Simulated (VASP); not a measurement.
Computed with PBE GGA, VASP's PBE PAW potentials (set 64) (plane waves; VASP).

VASP ran on this input.

### INCAR
```
ALGO  =  Normal
EDIFF  =  1E-7
ENCUT  =  480
GGA  =  PE
ISIF  =  2
ISMEAR  =  0
LASPH  =  T
LCHARG  =  F
LREAL  =  F
LWAVE  =  F
NELM  =  100
PREC  =  Accurate
SIGMA  =  0.05
SYSTEM  =  K2S
```

**KPOINTS**
```
Automatic mesh
0
Gamma
6 6 6
0 0 0
```

POSCAR:
```
K2S
3.729730
  0.0000000000   0.9999999525   0.9849999532
  0.9849999532   0.0000000000   0.9849999532
  0.9849999532   0.9999999525   0.0000000000
K S
2 1
Cartesian
  0.4924999766   0.4999999762   0.4924999766
  1.4774999298   1.4999999287   1.4774999298
  0.9849999532   0.9999999525   0.0000000000
```

POTCAR, in this order: K_sv S (PBE.64 set). Program: vasp_std.

What VASP printed:

OUTCAR:
```
 ion  position               nearest neighbor table
   1  0.250  0.250  0.250-   3 3.20   3 3.20   3 3.20   3 3.20   2 3.67   2 3.67   2 3.67   2 3.67
                             2 3.73   2 3.73
   2  0.750  0.750  0.750-   3 3.20   3 3.20   3 3.20   3 3.20   1 3.67   1 3.67   1 3.67   1 3.67
                             1 3.73   1 3.73
   3  0.000  0.000  0.000-   2 3.20   2 3.20   2 3.20   1 3.20   2 3.20   1 3.20   1 3.20   1 3.20
  LATTYP: Found a body centered tetragonal cell.
 ALAT       =     5.1955149818
 C/A-ratio  =     1.4357498095
 Subroutine PRICEL returns:
 Original cell was already a primitive cell.
 Subroutine GETGRP returns: Found 16 space group operations
The static configuration has the point symmetry D_4h.
The dynamic configuration has the point symmetry D_4h.
 Subroutine INISYM returns: Found 16 space group operations
 Subroutine IBZKPT returns following result:
 Found     30 irreducible k-points:

 Following reciprocal coordinates:
            Coordinates               Weight
  0.000000  0.000000  0.000000      1.000000
  0.166667  0.000000  0.000000      8.000000
  0.333333  0.000000  0.000000      8.000000
  0.500000  0.000000  0.000000      4.000000
  0.166667  0.166667  0.000000      4.000000
  0.333333  0.166667  0.000000     16.000000
  0.500000  0.166667  0.000000     16.000000
 -0.333333  0.166667  0.000000     16.000000
 -0.166667  0.166667  0.000000      8.000000
  0.333333  0.333333  0.000000      4.000000
  0.500000  0.333333 -0.000000     16.000000
 -0.333333  0.333333 -0.000000      8.000000
  0.500000  0.500000  0.000000      2.000000
  0.166667  0.000000  0.166667      2.000000
  0.333333  0.000000  0.166667      8.000000
  0.500000  0.000000  0.166667      8.000000
 -0.333333  0.000000  0.166667      8.000000
 -0.166667  0.000000  0.166667      4.000000
  0.500000  0.333333  0.166667      8.000000
 -0.333333  0.333333  0.166667      8.000000
  0.333333  0.500000  0.166667      8.000000
 -0.333333  0.500000  0.166667      4.000000
  0.333333 -0.333333  0.166667     16.000000
  0.500000 -0.333333  0.166667      4.000000
  0.333333 -0.166667  0.166667      8.000000
  0.333333  0.000000  0.333333      2.000000
  0.500000  0.000000  0.333333      8.000000
 -0.333333  0.000000  0.333333      4.000000
  0.500000 -0.166667  0.333333      4.000000
  0.500000  0.000000  0.500000      1.000000
   k-points           NKPTS =     30   k-points in BZ     NKDIM =     30   number of bands    NBANDS=     16
   number of dos      NEDOS =    301   number of ions     NIONS =      3
   total plane-waves  NPLWV =  64000
   dimension x,y,z NGX =    40 NGY =   40 NGZ =   40
   dimension x,y,z NGXF=    80 NGYF=   80 NGZF=   80
   ions per type =               2   1
   PREC   = accura    normal or accurate (medium, high low for compatibility)
   ISTART =      0    job   : 0-new  1-cont  2-samecut
   ICHARG =      2    charge: 1-file 2-atom 10-const
   ISPIN  =      1    spin polarized calculation?
   LNONCOLLINEAR =      F non collinear calculations
   LSORBIT =      F    spin-orbit coupling
   INIWAV =      1    electr: 0-lowe 1-rand  2-diag
   ENCUT  =  480.0 eV  35.28 Ry    5.94 a.u.   9.35  9.28  9.35*2*pi/ulx,y,z
   NELM   =    100;   NELMIN=  2; NELMDL= -5     # of ELM steps
   EDIFF  = 0.1E-06   stopping-criterion for ELM
   LREAL  =      F    real-space projection
   NLSPLINE    = F    spline interpolate recip. space projectors
   LMAXMIX     =    2 max onsite mixed and CHGCAR
   VOSKOWN=      0    Vosko Wilk Nusair interpolation
   EDIFFG = 0.1E-05   stopping-criterion for IOM
   NSW    =      0    number of steps for IOM
   NBLOCK =      1;   KBLOCK =      1    inner block; outer block
   IBRION =     -1    ionic relax: 0-MD 1-quasi-New 2-CG
   NFREE  =      0    steps in history (QN), initial steepest desc. (CG)
...
```

OSZICAR:
```
       N       E                     dE             d eps       ncg     rms          rms(c)
DAV:   1     0.144928258182E+03    0.14493E+03   -0.10753E+04   960   0.122E+03
DAV:   2     0.625381624138E+00   -0.14430E+03   -0.14185E+03  1088   0.326E+02
DAV:   3    -0.106196723882E+02   -0.11245E+02   -0.11229E+02  1864   0.717E+01
DAV:   4    -0.108423310080E+02   -0.22266E+00   -0.22260E+00  1368   0.966E+00
DAV:   5    -0.108530736620E+02   -0.10743E-01   -0.10743E-01  1608   0.133E+00    0.533E+00
DAV:   6    -0.947409405577E+01    0.13790E+01   -0.41643E+00  1088   0.874E+00    0.471E+00
DAV:   7    -0.939438895533E+01    0.79705E-01   -0.11388E+00  1208   0.395E+00    0.374E+00
DAV:   8    -0.941186876972E+01   -0.17480E-01   -0.23702E-01  1112   0.215E+00    0.517E-01
DAV:   9    -0.940653423452E+01    0.53345E-02   -0.68823E-02  1288   0.933E-01    0.484E-01
DAV:  10    -0.941164990650E+01   -0.51157E-02   -0.77919E-03   992   0.411E-01    0.113E-01
DAV:  11    -0.941196633926E+01   -0.31643E-03   -0.25590E-03  1296   0.187E-01    0.325E-02
DAV:  12    -0.941219637531E+01   -0.23004E-03   -0.85251E-04  1008   0.111E-01    0.495E-02
DAV:  13    -0.941218673078E+01    0.96445E-05   -0.85058E-05  1544   0.315E-02    0.230E-02
DAV:  14    -0.941218573766E+01    0.99312E-06   -0.11376E-05  1128   0.117E-02    0.558E-03
DAV:  15    -0.941218571843E+01    0.19225E-07   -0.37414E-07  1216   0.370E-03
   1 F= -.94121857E+01 E0= -.94121857E+01  d E =-.175615E-12
```

File OUTCAR:
```
------------------------ aborting loop because EDIFF is reached ----------------------------------------
  FORCE on cell =-STRESS in cart. coord.  units (eV):
  Direction    XX          YY          ZZ          XY          YZ          ZX
  --------------------------------------------------------------------------------------
  Total        0.4849638      0.2576277      0.4849638      0.0000000      0.0000000      0.0000000
  in kB        7.7176543      4.0998562      7.7176543      0.0000000      0.0000000      0.0000000
  external PRESSURE =       6.5117216 kB  Pullay stress =       0.0000000 kB
  volume of cell :      100.68
      direct lattice vectors                 reciprocal lattice vectors
     0.000000000  3.729729823  3.673783875    -0.136099460  0.134057968  0.136099460
     3.673783875  0.000000000  3.673783875     0.136099460 -0.134057968  0.136099460
     3.673783875  3.729729823  0.000000000     0.136099460  0.134057968 -0.136099460
  FREE ENERGIE OF THE ION-ELECTRON SYSTEM (eV)
  ---------------------------------------------------
  free  energy   TOTEN  =        -9.4121857184 eV

  energy  without entropy=       -9.4121857184  energy(sigma->0) =       -9.41218572
```
(Selected blocks of OUTCAR.)

The compound is K2S in the antifluorite structure. This cell was strained or had an atom moved on purpose.
